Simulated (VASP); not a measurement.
Given:

```
SnS2
1.0
    1.82678    -3.16408     0.00000
    1.82678     3.16408     0.00000
    0.00000     0.00000     6.01747
Sn S
1 2
Cartesian
  0.00000   0.00000   0.00000
  1.82678   1.12970   1.47400
  1.82678  -1.05470   4.54347
```

The numbers are results of PBEsol GGA, VASP's PBE PAW potentials (set 64) (plane waves; VASP), not measurements. Run with 480 eV cut-off, 6×6×4 Γ-centred mesh, Gaussian smearing of 0.050 eV, potentials Sn_d S.

Without a dispersion term in the relaxation, distances and binding between the weakly bound layers, chains or molecules are unreliable, and so is what depends on them.

Task: Which forces act on the atoms, in eV/Å?

Result: 
| atom | Fx | Fy | Fz |
|---|---|---|---|
| Sn1 | 0.000 | 0.264 | -0.037 |
| S2 | 0.000 | -0.316 | 0.018 |
| S3 | 0.000 | 0.053 | 0.019 |

Task: Give the stress tensor in GPa (positive for a compressed cell).

Result: 
```
-0.16   0.00   0.00
 0.00   0.08  -1.12
 0.00  -1.12   0.06
```
The pressure is its mean diagonal, -0.01 GPa.

The compound is SnS2 in the 1T layered structure. This cell was strained or had an atom moved on purpose.
